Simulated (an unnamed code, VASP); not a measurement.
# CdCl2 (1T-CdCl2 monolayer): VASP beside the unnamed code, part 2 of 2

One calculation is typed for both programs; each brings its own data sets and cutoff. How far apart do they land?

VASP 6.6.1 and the unnamed code.

So far: The starting structure; VASP: band structure, PBE with D3(BJ), spin-orbit coupling.

### Step 3. The unnamed code: band structure, PBE with D3(BJ), spin-orbit coupling

Level of this step: the unnamed code beside VASP: Kohn-Sham DFT, plane waves, PBE with D3(BJ), spin-orbit coupling (unnamed code).

The unnamed code runs on its fully relativistic PAW (standard-fr) files.

The same cell, functional, mesh and smearing now go to the unnamed code, which takes its cutoff from its data sets.

Contents of input.yaml:

```yaml
crystal:
  lattice:
    - [3.835401255, 0.0, 0.0]
    - [-1.9177006275, 3.3215549206, 0.0]
    - [0.0, 0.0, 22.0]
  atoms:
    - { symbol: Cd, position: [0.0, 0.0, 0.5] }
    - { symbol: Cl, position: [0.3333333333, 0.6666666667, 0.4333089225] }
    - { symbol: Cl, position: [0.6666666667, 0.3333333333, 0.5666910775] }
hamiltonian:
  xc: pbe
  pseudopotentials: { kind: paw_fr }
  dispersion: d3bj
magnetization:
  noncollinear: true
  spin_orbit: true
kpoints:
  mp_grid: { grid: [9, 9, 1] }
  band_path:
    path:
      - [0.0, 0.0, 0.0]
      - [0.03846, 0.0, 0.0]
      - [0.07692, 0.0, 0.0]
      - [0.15385, 0.0, 0.0]
      - [0.19231, 0.0, 0.0]
      - [0.26923, 0.0, 0.0]
      - [0.30769, 0.0, 0.0]
      - [0.34615, 0.0, 0.0]
      - [0.42308, 0.0, 0.0]
      - [0.46154, 0.0, 0.0]
      - [0.5, 0.0, 0.0]
      - [0.48718, 0.02564, 0.0]
      - [0.47436, 0.05128, 0.0]
      - [0.44872, 0.10256, 0.0]
      - [0.4359, 0.12821, 0.0]
      - [0.41026, 0.17949, 0.0]
      - [0.39744, 0.20513, 0.0]
      - [0.37179, 0.25641, 0.0]
      - [0.35897, 0.28205, 0.0]
      - [0.34615, 0.30769, 0.0]
      - [0.33333, 0.33333, 0.0]
      - [0.30769, 0.30769, 0.0]
      - [0.25641, 0.25641, 0.0]
      - [0.23077, 0.23077, 0.0]
      - [0.20513, 0.20513, 0.0]
      - [0.15385, 0.15385, 0.0]
      - [0.12821, 0.12821, 0.0]
      - [0.07692, 0.07692, 0.0]
      - [0.05128, 0.05128, 0.0]
      - [0.0, 0.0, 0.0]
    npoints: 1
scf:
  occupations: { method: gaussian, width: 0.03 }
  n_extra_bands: 14
efield:
  axis: 3
  dipole_correction: true
  ramp_width: 0.04
output:
  forces: true
  eigenvalues: true
  write_density: true
  write_potential: true
  elf: true
  volumetric_format: npy
```

Launch:

```sh
> dft run input.yaml --threads 4 --pin off --max-ram 9216MiB --backend cpu --events-out ev --progress --plain --runs-dir out
```

Numbers of over 12 decimals in the logs are rounded to 6 here.

Log:

```text
scf.n_extra_bands = 14 over 34 filled bands (N_el = 34.0): the run solves 48 bands
Engine: dft, aarch64-unknown-linux-gnu
Pseudopotentials: kind: paw_fr
Pseudopotential: Cd, paw_fr, valence charge 20, recommended cutoff 420 eV (normal), Cd.paw#standard-fr
Pseudopotential: Cl, paw_fr, valence charge 7, recommended cutoff 420 eV (normal), Cl.paw#standard-fr
Functional definition: PBE
  parameter kappa = 0.804
  parameter beta = 0.066725
  exchange = pbe_x(kappa = kappa, mu = beta*pi^2/3)
  correlation = pbe_c(beta = beta)
non-collinear run that drives no moment, with spin-orbit: no starting moment large enough to seed its density (crystal.atoms[].spin), no starting occupations that ask for one, no magnetisation constraint and no magnetic field, so the semilocal B_xc is pinned to zero
Crystal: 3 atoms, lattice volume = 280.269 Å³
Basis set: ecut = 420 eV, 5437 PW (Γ), exchange–correlation on 54×54×300 points (8 copies of the dense FFT grid, shifted against one another)
Bands: 48, of which v1, the nominal top of the filled ones, is band 34 counted from 1 (33 counted from 0)
Symmetry: 6 space group operations + 6 with time reversal
k-points: 12 of 81 (time reversal used)
Projection manifold: j_resolved (fully-relativistic pseudo-atomic orbitals)
Non-local potential: Cd, projectors of the file, l = 0: 3, l = 1: 4, l = 2: 4, l = 3: 2
Non-local potential: Cl, projectors of the file, l = 0: 2, l = 1: 4, l = 2: 4
PAW form: soft (Blöchl's): semilocal exchange-correlation on the pseudo side does not see the compensation charge
PAW one-centre angular grid: Cd, 590 points (default); XC on 64 Gauss nodes
PAW one-centre angular grid: Cl, 110 points (default); XC on 64 Gauss nodes
Initial density: superposition of atomic densities (neutral atoms: chi_scale 0, normalization atom)
Initial wavefunctions: pseudopotential atomic-orbital guess
Functional: x = pbe(κ = 0.804, μ = 0.219515), c = pbe(β = 0.066725)
SCF iter   1: F=—  HF=-10420.645296 eV  |F-HF|=—  |Δ(HF+E_count)|=         —  Δρ=1.81e-2  dr2=2.11e0  dr2_m=0.00e0 (ungated)  ethr=3.10e-3  |M|=0.00e0 ∫|m|=0.00e0 μB  |m|>n=0.0e0 m-floor=0.0e0 τ_xc=0.0e0  β_m=0.30  p=0.000 e·Å  D=1.38e-14 V/Å  ΔV_dip=-0.00 eV  dr2_dipole=9.02e-8  V_vac-E_F(+/−)=5.79/5.79 eV  ⟨swp⟩=13.1  Hψ=3780  notcnv=0  defer=16
efield: sawtooth ramp at fractional position 0.9800 (placed from the atoms, in the widest stretch of the axis that holds none; the zero of the levels goes with the place), width 0.0400; the density the first Hamiltonian is built on has a dipole p = 0.000 e·Å; the dipole correction subtracts the counter field D = 1.38e-14 V/Å, which shifts the + side's vacuum level by -0.00 eV against the − side's; the planar-averaged density in the ramp window peaks in size at 1.9e-7 e/Å³
preconditioner: auto → Resta (q_TF=auto, 1.920 Å⁻¹)  ε∞=1.8  [insulator: Δε(μ)=4.405 eV  Ē_g=13.015 eV  σ=0.030 eV  W_gap=1.00  n_scr=30 (ndim 8)  ℏωp=11.3 eV  f_vac=0.720  D(μ)=0.00/eV (n_scr^D=0)  ε∞_Penn≈1.8  vacuum switching on, ρ_ref=1.2e-2 e/Å³]
spin=Noncollinear: Resta preconditioning applied to the charge; magnetization (m_x, m_y, m_z) channels mix plain (no charge-response kernel on spin).
SCF iter   2: F=—  HF=-10420.100922 eV  |F-HF|=—  |Δ(HF+E_count)|=   5.44e-1  Δρ=9.70e-3  dr2=4.20e-1  dr2_m=0.00e0 (ungated)  ethr=3.10e-3  |M|=0.00e0 ∫|m|=0.00e0 μB  |m|>n=0.0e0 m-floor=0.0e0 τ_xc=0.0e0  β_m=0.41  p=-0.000 e·Å  D=-5.86e-5 V/Å  ΔV_dip=0.00 eV  dr2_dipole=7.66e-8  V_vac-E_F(+/−)=5.95/5.95 eV  ⟨swp⟩=3.1  Hψ=882  notcnv=0  defer=101
SCF iter   3: F=—  HF=-10419.986916 eV  |F-HF|=—  |Δ(HF+E_count)|=   1.14e-1  Δρ=4.33e-3  dr2=3.37e-2  dr2_m=0.00e0 (ungated)  ethr=1.23e-3  |M|=0.00e0 ∫|m|=0.00e0 μB  |m|>n=0.0e0 m-floor=0.0e0 τ_xc=0.0e0  β_m=0.60  p=0.000 e·Å  D=8.22e-5 V/Å  ΔV_dip=-0.00 eV  dr2_dipole=1.39e-7  V_vac-E_F(+/−)=5.97/5.98 eV  ⟨swp⟩=3.1  Hψ=897  notcnv=0  defer=114
SCF iter   4: F=—  HF=-10419.987054 eV  |F-HF|=—  |Δ(HF+E_count)|=   1.38e-4  Δρ=6.94e-4  dr2=7.75e-4  dr2_m=0.00e0 (ungated)  ethr=9.90e-5  |M|=0.00e0 ∫|m|=0.00e0 μB  |m|>n=0.0e0 m-floor=0.0e0 τ_xc=0.0e0  β_m=0.65  p=-0.000 e·Å  D=-2.62e-4 V/Å  ΔV_dip=0.01 eV  dr2_dipole=1.38e-6  V_vac-E_F(+/−)=6.00/6.00 eV  ⟨swp⟩=3.0  Hψ=926  notcnv=0  defer=114
SCF iter   5: F=—  HF=-10419.987398 eV  |F-HF|=—  |Δ(HF+E_count)|=   3.44e-4  Δρ=1.47e-4  dr2=4.60e-5  dr2_m=0.00e0 (ungated)  ethr=2.28e-6  |M|=0.00e0 ∫|m|=0.00e0 μB  |m|>n=0.0e0 m-floor=0.0e0 τ_xc=0.0e0  β_m=0.70  p=0.001 e·Å  D=3.31e-4 V/Å  ΔV_dip=-0.01 eV  dr2_dipole=2.03e-6  V_vac-E_F(+/−)=5.98/5.99 eV  ⟨swp⟩=2.0  Hψ=605  notcnv=0  defer=114
SCF iter   6: F=—  HF=-10419.987452 eV  |F-HF|=—  |Δ(HF+E_count)|=   5.43e-5  Δρ=5.54e-5  dr2=1.83e-5  dr2_m=0.00e0 (ungated)  ethr=1.35e-7  |M|=0.00e0 ∫|m|=0.00e0 μB  |m|>n=0.0e0 m-floor=0.0e0 τ_xc=0.0e0  β_m=0.62  p=-0.001 e·Å  D=-3.93e-4 V/Å  ΔV_dip=0.01 eV  dr2_dipole=2.96e-6  V_vac-E_F(+/−)=5.99/5.98 eV  ⟨swp⟩=2.1  Hψ=848  notcnv=0  defer=114
SCF iter   7: F=—  HF=-10419.987450 eV  |F-HF|=—  |Δ(HF+E_count)|=   2.67e-6  Δρ=1.70e-5  dr2=1.30e-6  dr2_m=0.00e0 (ungated)  ethr=5.37e-8  |M|=0.00e0 ∫|m|=0.00e0 μB  |m|>n=0.0e0 m-floor=0.0e0 τ_xc=0.0e0  β_m=0.57  p=0.000 e·Å  D=9.99e-5 V/Å  ΔV_dip=-0.00 eV  dr2_dipole=1.93e-7  V_vac-E_F(+/−)=5.98/5.99 eV  ⟨swp⟩=3.0  Hψ=832  notcnv=0  defer=114
SCF iter   8: F=-10419.987450 eV  HF=-10419.987450 eV  |F-HF|=9.52e-8  |Δ(HF+E_count)|=   4.94e-8  Δρ=5.82e-6  dr2=5.73e-8  dr2_m=0.00e0 (ungated)  ethr=2.94e-10  |M|=0.00e0 ∫|m|=0.00e0 μB  |m|>n=0.0e0 m-floor=0.0e0 τ_xc=0.0e0  p=0.000 e·Å  D=4.70e-6 V/Å  ΔV_dip=-0.00 eV  dr2_dipole=4.54e-10  V_vac-E_F(+/−)=5.99/5.99 eV  ⟨swp⟩=19.8  Hψ=5239  notcnv=0
SCF 1 converged in 8 iterations: F = -10419.987450 eV  dr2 = 5.73e-8
  greatest PAW one-centre occupation: 1.000 electrons in one spin orbital (limit 2), on the Cd atom at site 0 (counted from 0), in its partial waves of l = 0
NSCF: frozen V_eff on 30 k-points
efield: sawtooth ramp at fractional position 0.9800 (kept from the solve that this one continues, or follows in the run), width 0.0400; the density the first Hamiltonian is built on has a dipole p = 0.000 e·Å; the dipole correction subtracts the counter field D = 4.70e-6 V/Å, which shifts the + side's vacuum level by -0.00 eV against the − side's; the planar-averaged density in the ramp window peaks in size at 2.3e-7 e/Å³
SCF converged after 8 iterations
Magnetization: |M| = 0.0000 μB,  M = (+0.0000, +0.0000, +0.0000) μB
Absolute magnetization: 0.0000 μB (∫|m|)
  site 0: m = (+0.0000, +0.0000, +0.0000) μB, |m| = 0.0000 μB  (R = 1.10 Å)
  site 1: m = (+0.0000, +0.0000, +0.0000) μB, |m| = 0.0000 μB  (R = 1.10 Å)
  site 2: m = (+0.0000, +0.0000, +0.0000) μB, |m| = 0.0000 μB  (R = 1.10 Å)
Free energy (F): -10419.987450 eV
Harris-Foulkes:  -10419.987450 eV  (|F-HF|=9.52e-8)
Internal energy: -10419.987450 eV  (E = F + TS)
E sigma→0 (E₀):  -10419.987450 eV
Fermi energy:    -2.852739 eV
Dipole field:    D = -0.000020 V/Å  (p = -0.000030 e·Å, saw-weighted, corrected)
Work function:   Φ+ = 5.9854 eV   Φ− = 5.9849 eV
Levels:          The Fermi level and band energies are counted from a zero that moves with the ramp; work functions are not
--- Per-component energies (eV) ---
  E_band       = -861.227687
  E_kinetic    = 826.193590
  E_local      = -24961.402310  (includes V_loc(G=0)·N_el)
  E_nonlocal   = 90.639459
  E_hartree    = 12091.686152
  E_xc         = -389.863994
  E_vxc        = -464.158404  (∫ρ·V_xc dr)
  E_paw        = -5405.245022  (= ΣΔE_a)
  E_vpaw       = -535.876105  (= ΣTr[D̂ρ^β])
  E_aug_tail   = 0.000193  (compensation charges beyond the density's cutoff)
  E_efield     = 0.000000  (sawtooth field / dipole correction)
  E_vefield    = 0.000000  (∫n·V_field dr)
  E_ewald      = 7328.536258
  E_disp       = -0.531775  (pairwise vdW)
  E_smearing   = -0.000000  (= −TS)
  E_closure    = -0.000000  (closes the sum)
  Σ components = -10419.987450   (vs F -10419.987450, Δ=0.00e0)
--- Forces (eV/Å), atoms counted from 1 ---
  atom   1  Cd     0.00000000    -0.00000000    -0.00007008
  atom   2  Cl     0.00000000     0.00000000     0.03243124
  atom   3  Cl     0.00000000     0.00000000    -0.03236375
  max |Σ_I F_I| component: 2.59e-6 eV/Å
--- Band table (eV; the first three rows and the last of 12) ---
  k-point 0: bands = [... 30 lower, -4.8692, -4.8692, -4.8186, -4.8186, -0.8868, -0.8868, 1.4163, 1.4163, ... 10 higher]
  k-point 1: bands = [... 30 lower, -5.1024, -5.1024, -4.8602, -4.8602, -0.5718, -0.5718, 1.8193, 1.8193, ... 10 higher]
  k-point 2: bands = [... 30 lower, -5.3014, -5.3014, -4.8907, -4.8907, -0.0247, -0.0247, 2.3412, 2.3412, ... 10 higher]
  k-point 11: bands = [... 30 lower, -5.1737, -5.1736, -5.1497, -5.1497, 0.4748, 0.4748, 3.5144, 3.5144, ... 10 higher]
```

Run time: 29 s. Hardware: 4 threads of Arm Neoverse V1, shared host; peak memory 1.2 GiB.

### Step 4. Differences

Known differences besides the potentials themselves: spin-orbit coupling enters by fully relativistic files in the unnamed code and inside the spheres in VASP; the data sets hold 34 valence electrons in the unnamed code (fully relativistic PAW (standard-fr) files) and 26 in VASP; the cutoff is 420 eV in the unnamed code and 360 eV in VASP (PREC = Normal). Total energies have different zeros and are not compared.

Both answers:

| quantity | unnamed code | VASP | difference |
| --- | --- | --- | --- |
| gap over the path points (eV) | 3.932 | 3.928 | +0.004 |

Levels at points of the path, from each program's valence-band top (eV; 8 filled, then empty):

| k (reciprocal lattice) | unnamed code | VASP |
| --- | --- | --- |
| 0.000 0.000 0.000 | -0.58 -0.58 -0.51 -0.51 -0.05 -0.05 0.00 0.00 3.93 3.93 6.24 6.24 7.69 7.69 | -0.57 -0.57 -0.50 -0.50 -0.05 -0.05 0.00 0.00 3.93 3.93 6.25 6.25 7.68 7.68 |
| 0.038 0.000 0.000 | -0.60 -0.60 -0.54 -0.54 -0.07 -0.07 -0.01 -0.01 3.97 3.97 6.29 6.29 7.71 7.71 | -0.59 -0.59 -0.53 -0.53 -0.07 -0.07 -0.01 -0.01 3.97 3.97 6.30 6.30 7.69 7.69 |
| 0.077 0.000 0.000 | -0.66 -0.66 -0.58 -0.58 -0.16 -0.16 -0.03 -0.03 4.09 4.09 6.44 6.44 7.74 7.74 | -0.65 -0.65 -0.57 -0.57 -0.16 -0.16 -0.03 -0.03 4.09 4.09 6.45 6.45 7.72 7.72 |
| 0.154 0.000 0.000 | -0.74 -0.74 -0.62 -0.62 -0.46 -0.46 -0.05 -0.05 4.47 4.47 6.92 6.92 7.80 7.80 | -0.74 -0.74 -0.62 -0.62 -0.45 -0.45 -0.05 -0.05 4.47 4.47 6.93 6.93 7.80 7.80 |
| 0.192 0.000 0.000 | -0.83 -0.83 -0.71 -0.71 -0.51 -0.51 -0.07 -0.07 4.67 4.67 7.11 7.11 7.87 7.87 | -0.83 -0.83 -0.70 -0.70 -0.51 -0.51 -0.06 -0.06 4.66 4.66 7.12 7.12 7.87 7.87 |
| 0.269 0.000 0.000 | -1.06 -1.06 -0.97 -0.97 -0.42 -0.42 -0.08 -0.08 4.92 4.92 7.12 7.12 8.33 8.33 | -1.06 -1.06 -0.96 -0.96 -0.42 -0.42 -0.08 -0.08 4.92 4.92 7.14 7.14 8.33 8.33 |
| 0.308 0.000 0.000 | -1.17 -1.17 -1.06 -1.06 -0.37 -0.37 -0.09 -0.09 4.95 4.95 7.08 7.08 8.63 8.63 | -1.16 -1.16 -1.06 -1.06 -0.37 -0.37 -0.09 -0.09 4.95 4.95 7.10 7.10 8.63 8.63 |
| 0.346 0.000 0.000 | -1.25 -1.25 -1.15 -1.15 -0.32 -0.32 -0.09 -0.09 4.92 4.92 7.05 7.05 8.92 8.92 | -1.24 -1.24 -1.14 -1.14 -0.32 -0.32 -0.09 -0.09 4.92 4.92 7.08 7.08 8.94 8.94 |
| 0.423 0.000 0.000 | -1.35 -1.35 -1.24 -1.24 -0.26 -0.26 -0.10 -0.10 4.82 4.82 7.02 7.02 9.15 9.15 | -1.35 -1.35 -1.24 -1.24 -0.26 -0.26 -0.10 -0.10 4.82 4.82 7.05 7.05 9.20 9.20 |
| 0.462 0.000 0.000 | -1.39 -1.39 -1.26 -1.26 -0.24 -0.24 -0.10 -0.10 4.78 4.78 7.00 7.00 9.22 9.22 | -1.38 -1.38 -1.25 -1.25 -0.24 -0.24 -0.10 -0.10 4.78 4.78 7.04 7.04 9.27 9.27 |

At this near-relaxed geometry the largest component of a force difference is 41 meV/Å. Among the levels compared at these points, filled levels agree within 10 meV and empty ones within 54 meV.

### Step 5. What the set-up changes

Further runs change the set-up of one program: the unnamed code's method, potentials or start, or VASP's data sets, cutoff or form of LDA. The table gives the unnamed code less VASP for each quantity, since a change that brings one quantity closer may part another.

| run | r.m.s. force difference (meV/Å) | gap over the path points (eV) |
| --- | --- | --- |
| as above | 19 | 0.0038 |
| unnamed code's larger PAW set (cutoff 900 eV) | 19 | 0.0039 |

The further unnamed-code run took 1.7 min on 4 threads of Arm Neoverse V1, shared host.

### Step 6. Results

| Item | Value |
| --- | --- |
| r.m.s. force difference (band structure, PBE with D3(BJ), spin-orbit coupling) | 19 meV/Å |

In words: The r.m.s. force difference is 19 meV/Å (band structure, PBE with D3(BJ), spin-orbit coupling), beyond the 12 meV/Å picked in this series as the mark of a large difference. For band structure, PBE with D3(BJ), spin-orbit coupling, no further run moves any of the tabulated differences by more than a quarter of its size. 7 further runs of this series are not shown here. How closely two codes agree says nothing of how well the functional describes the real material.

[Lines on the potential files, build, host, timing and source positions are cut from VASP's logs without a mark.]

[Logs are printed without paths, hosts, clocks, repeated set-up lines and the standing remarks that a program may print on its own settings, such as how far it seeks lower states.]

[Hosts, paths, dates, database ids (printed as entryN), source tags and the programs' standing remarks are cut or masked in the printed files.]
